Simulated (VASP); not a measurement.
# AlRh in VASP: relaxation of the atoms with PBEsol

Aim: the relaxation of the atoms of AlRh with PBEsol.

All numbers are computed with VASP 6.6.1; they aren't measurements. Logs are shortened: lines on timing, memory, paths and dates and some standing lists are left out, and cuts for length are marked.

**1. Starting point**

The cell holds a slab with vacuum, 8 atoms: a = 2.960 Å, b = 4.186 Å, c = 20.279 Å, α = 90.00°, β = 90.00°, γ = 90.00°.

The cell was built by a generator and needn't be a form met in nature.

**2. Relaxation of the atoms, PBEsol**

INCAR reads:

```
SYSTEM = AlRh
PREC     = Accurate       ! precision mode
ENCUT    = 520            ! plane-wave cutoff, eV
EDIFF    = 1E-7           ! SCF threshold, eV
ISMEAR   = 1              ! smearing method
SIGMA    = 0.1            ! smearing width, eV
LREAL    = .FALSE.        ! projectors in reciprocal space
LASPH    = .TRUE.         ! aspherical terms in the spheres
NELM     = 120            ! most SCF steps
ALGO     = Normal         ! electronic algorithm
ISIF     = 2              ! what is computed and relaxed
LWAVE    = .FALSE.        ! write WAVECAR
LCHARG   = .FALSE.        ! write CHGCAR
LDIPOL   = .TRUE.       
IDIPOL   = 3            
DIPOL    = 0.5 0.5 0.500
GGA      = PS             ! functional
IBRION   = 2              ! ionic algorithm
NSW      = 90             ! ionic steps
EDIFFG   = -0.01          ! ionic threshold
KPAR     = 2
```

KPOINTS reads:

```
Automatic mesh
0
G
  13 9 1
  0 0 0
```

POSCAR reads:

```
AlRh
1.0
    2.9600000000      0.0000000000      0.0000000000
    0.0000000000      4.1860721000      0.0000000000
    0.0000000000      0.0000000000     20.2791000000
Rh Al
4 4
Direct
    0.0000000000      0.0000000000      0.3451829700
    0.0000000000      0.5000000000      0.4483926800
    0.0000000000      0.0000000000      0.5516073200
    0.0000000000      0.5000000000      0.6548170300
    0.5000000000      0.5000000000      0.3451829700
    0.5000000000      0.0000000000      0.4483926800
    0.5000000000      0.5000000000      0.5516073200
    0.5000000000      0.0000000000      0.6548170300
```

Potentials or basis: VASP PAW PBE potentials, release 64 (Rh_pv, Al).

Run with:

```console
$ cat potpaw_PBE.64/Rh_pv/POTCAR potpaw_PBE.64/Al/POTCAR > POTCAR
$ mpirun -np 2 vasp_std > vasp.out
```

OUTCAR:

```text
SYSTEM = AlRh
   PREC = Accurate
   ENCUT = 520
   EDIFF = 1E-7
   ISMEAR = 1
   LREAL = .FALSE.
   LASPH = .TRUE.
   NELM = 120
   ISIF = 2
   GGA = PS
   IBRION = 2
   NSW = 90
   EDIFFG = -0.01

 ion  position               nearest neighbor table
   1  0.000  0.000  0.345-   6 2.56   6 2.56   5 2.56   5 2.56   5 2.56   5 2.56   2 2.96   2 2.96

   2  0.000  0.500  0.448-   5 2.56   5 2.56   6 2.56   6 2.56   6 2.56   6 2.56   7 2.56   7 2.56
                             1 2.96   1 2.96   3 2.96   3 2.96
   3  0.000  0.000  0.552-   8 2.56   8 2.56   7 2.56   7 2.56   7 2.56   7 2.56   6 2.56   6 2.56
                             4 2.96   4 2.96   2 2.96   2 2.96
   4  0.000  0.500  0.655-   7 2.56   7 2.56   8 2.56   8 2.56   8 2.56   8 2.56   3 2.96   3 2.96

   5  0.500  0.500  0.345-   2 2.56   2 2.56   1 2.56   1 2.56   1 2.56   1 2.56   6 2.96   6 2.96

   6  0.500  0.000  0.448-   1 2.56   1 2.56   2 2.56   2 2.56   2 2.56   2 2.56   3 2.56   3 2.56
                             5 2.96   5 2.96   7 2.96   7 2.96
   7  0.500  0.500  0.552-   4 2.56   4 2.56   3 2.56   3 2.56   3 2.56   3 2.56   2 2.56   2 2.56
                             8 2.96   8 2.96   6 2.96   6 2.96
   8  0.500  0.000  0.655-   3 2.56   3 2.56   4 2.56   4 2.56   4 2.56   4 2.56   7 2.96   7 2.96

  LATTYP: Found a simple orthorhombic cell.
 ALAT       =     2.9600000000
 B/A-ratio  =     1.4142135473
 C/A-ratio  =     6.8510472973

  Lattice vectors:

 A1 = (   2.9600000000,   0.0000000000,   0.0000000000)
 A2 = (   0.0000000000,   4.1860721000,   0.0000000000)
 A3 = (   0.0000000000,   0.0000000000,  20.2791000000)

Analysis of symmetry for initial positions (statically):
=====================================================================
 Subroutine PRICEL returns:
 Original cell was already a primitive cell.

 Routine SETGRP: Setting up the symmetry group for a
 simple orthorhombic supercell.

 Subroutine GETGRP returns: Found  8 space group operations
 (whereof  4 operations were pure point group operations)
 out of a pool of  8 trial point group operations.

The static configuration has the point symmetry C_2v.
 The point group associated with its full space group is D_2h.

Analysis of symmetry for dynamics (positions and initial velocities):
=====================================================================
 Subroutine PRICEL returns:
 Original cell was already a primitive cell.

 Routine SETGRP: Setting up the symmetry group for a
 simple orthorhombic supercell.

 Subroutine GETGRP returns: Found  8 space group operations
[... 148 lines left out ...]
 non-spin polarized calculation
 Methfessel and Paxton  Order N= 1 SIGMA  =   0.10
  energy-cutoff  :      520.00
  volume of cell :      251.27
 maximum number of plane-waves:      6843
 NGX is ok and might be reduce to    24
   NGX = 11   NGY = 15   NGZ = 75

--------------------------------------- Ionic step        1  -------------------------------------------

 number of electron      71.9999976 magnetization

 Free energy of the ion-electron system (eV)
  ---------------------------------------------------
  ext. energy  EPLUGINS =         0.00000000
  ---------------------------------------------------
  free energy    TOTEN  =       -54.28818260 eV

  energy without entropy =      -54.28935458  energy(sigma->0) =      -54.28857326

------------------------ aborting loop because EDIFF is reached ----------------------------------------

  FORCE on cell =-STRESS in cart. coord.  units (eV):
  Direction    XX          YY          ZZ          XY          YZ          ZX
  --------------------------------------------------------------------------------------
  -------------------------------------------------------------------------------------
  Total       -4.1012180     -3.3050849     -0.7223888      0.0000000      0.0000000      0.0000000
  in kB      -26.1502801    -21.0739583     -4.6061120      0.0000000      0.0000000      0.0000000
  external PRESSURE =     -17.2767834 kB  Pullay stress =       0.0000000 kB
[... 107 lines left out ...]
  FREE ENERGIE OF THE ION-ELECTRON SYSTEM (eV)
  ---------------------------------------------------
  free  energy   TOTEN  =       -54.3974818102 eV

  energy  without entropy=      -54.3965459664  energy(sigma->0) =      -54.39716986

 dipolmoment           0.000000      0.000000      0.000000 electrons x Angstroem

[... ionic steps 4 to 7 ...]

--------------------------------------- Ionic step        8  -------------------------------------------

 number of electron      71.9999986 magnetization

------------------------ aborting loop because EDIFF is reached ----------------------------------------
[... 79 lines left out ...]
--------------------------------------- Ionic step       10  -------------------------------------------

 number of electron      71.9999986 magnetization

 dipolmoment           0.000000      0.000000     -0.000000 electrons x Angstroem

 Free energy of the ion-electron system (eV)
  ---------------------------------------------------
  ext. energy  EPLUGINS =         0.00000000
  ---------------------------------------------------
  free energy    TOTEN  =       -54.40397140 eV

  energy without entropy =      -54.40095843  energy(sigma->0) =      -54.40296708

 E-fermi :   1.7909     XC(G=0):  -6.3073

 val. band max:        1.7785519104   @ k =   0.4615   0.4444   0.0000
 cond. band min:       1.7923469752   @ k =   0.4615   0.0000   0.0000
 fundamental gap:      0.0137950647
 Fermi energy:         1.7908603258

 k-point     1 :       0.0000    0.0000    0.0000
  band No.  band energies     occupation
      1     -44.4429      2.00000
      2     -44.4150      2.00000
      3     -44.3615      2.00000
      4     -44.3384      2.00000
      5     -44.3031      2.00000
      6     -44.2875      2.00000
[... 1093 lines left out ...]
     42       6.4209      0.00000
     43       7.2220      0.00000

 [... further k-points ...]

------------------------ aborting loop because EDIFF is reached ----------------------------------------

 vacuum level on the upper side and lower side of the slab       (xc-potential included)        -0.161        -0.161

  FORCE on cell =-STRESS in cart. coord.  units (eV):
  Direction    XX          YY          ZZ          XY          YZ          ZX
  --------------------------------------------------------------------------------------
  -------------------------------------------------------------------------------------
  Total       -4.6863201     -3.2837751      0.0299039      0.0000000      0.0000000      0.0000000
  in kB      -29.8810213    -20.9380818      0.1906738      0.0000000      0.0000000      0.0000000
  external PRESSURE =     -16.8761431 kB  Pullay stress =       0.0000000 kB
[... 23 lines left out ...]
  FREE ENERGIE OF THE ION-ELECTRON SYSTEM (eV)
  ---------------------------------------------------
  free  energy   TOTEN  =       -54.4039714036 eV

  energy  without entropy=      -54.4009584311  energy(sigma->0) =      -54.40296708

 reached required accuracy - stopping structural energy minimisation

 vacuum level on the upper side and lower side of the slab         6.575         6.575
```

CONTCAR:

```text
AlRh
   1.00000000000000
     2.9600000000000000    0.0000000000000000    0.0000000000000000
     0.0000000000000000    4.1860720999999996    0.0000000000000000
     0.0000000000000000    0.0000000000000000   20.2790999999999997
  Rh              Al
     4     4
Direct
     0.0000000000000000    0.0000000000000000    0.3484337712607667
     0.0000000000000000    0.5000000000000000    0.4496573179926914
     0.0000000000000000    0.0000000000000000    0.5503426820073084
     0.0000000000000000    0.5000000000000000    0.6515662287392333
     0.5000000000000000    0.5000000000000000    0.3414236182847511
     0.5000000000000000    0.0000000000000000    0.4473759047370182
     0.5000000000000000    0.5000000000000000    0.5526240952629820
     0.5000000000000000    0.0000000000000000    0.6585763817152489

  0.00000000E+00  0.00000000E+00  0.00000000E+00
  0.00000000E+00  0.00000000E+00  0.00000000E+00
  0.00000000E+00  0.00000000E+00  0.00000000E+00
  0.00000000E+00  0.00000000E+00  0.00000000E+00
  0.00000000E+00  0.00000000E+00  0.00000000E+00
  0.00000000E+00  0.00000000E+00  0.00000000E+00
  0.00000000E+00  0.00000000E+00  0.00000000E+00
  0.00000000E+00  0.00000000E+00  0.00000000E+00
```

It took 9.9 min on 2 MPI ranks of Intel Xeon 6975P-C (Granite Rapids), shared host; peak memory 0.54 GiB.

Results:

```yaml
Free_energy: -54.4040 eV
Energy_gained_by_relaxing: 14.5 meV/atom
Ionic_steps: 10
Largest_force_after_relaxing: 0.009 eV/Å
Band_gap_on_the_k_mesh: none (metal or under the smearing width)
```

Forces in eV/Å, atoms in the order of the input:
```
Rh   0.000  0.000 -0.003
Rh   0.000  0.000 -0.004
Rh   0.000  0.000  0.004
Rh   0.000  0.000  0.003
Al   0.000  0.000 -0.004
Al   0.000  0.000 -0.009
Al   0.000  0.000  0.009
Al   0.000  0.000  0.004
```

The path:
```
step  energy change (eV)  largest force (eV/Å)  pressure (GPa)
   1              0.0000                0.7698           -1.73
   2             -0.0949                0.2834           -1.60
   3             -0.1093                0.1521           -1.48
   4             -0.1093                0.1675           -1.47
   5             -0.1129                0.0741           -1.54
   6             -0.1132                0.0927           -1.57
   7             -0.1146                0.0630           -1.60
   8             -0.1158                0.0133           -1.66
   9             -0.1158                0.0164           -1.66
  10             -0.1158                0.0087           -1.69
```

Final structure:
```
Rh Al
1.0
     2.96000    0.00000    0.00000
     0.00000    4.18607    0.00000
     0.00000    0.00000   20.27910
Rh Al
4 4
Direct
  0.00000 0.00000 0.34843
  0.00000 0.50000 0.44966
  0.00000 0.00000 0.55034
  0.00000 0.50000 0.65157
  0.50000 0.50000 0.34142
  0.50000 0.00000 0.44738
  0.50000 0.50000 0.55262
  0.50000 0.00000 0.65858
```

Caveat: the PAW data sets were made with another functional, which shifts forces and pressure a little.
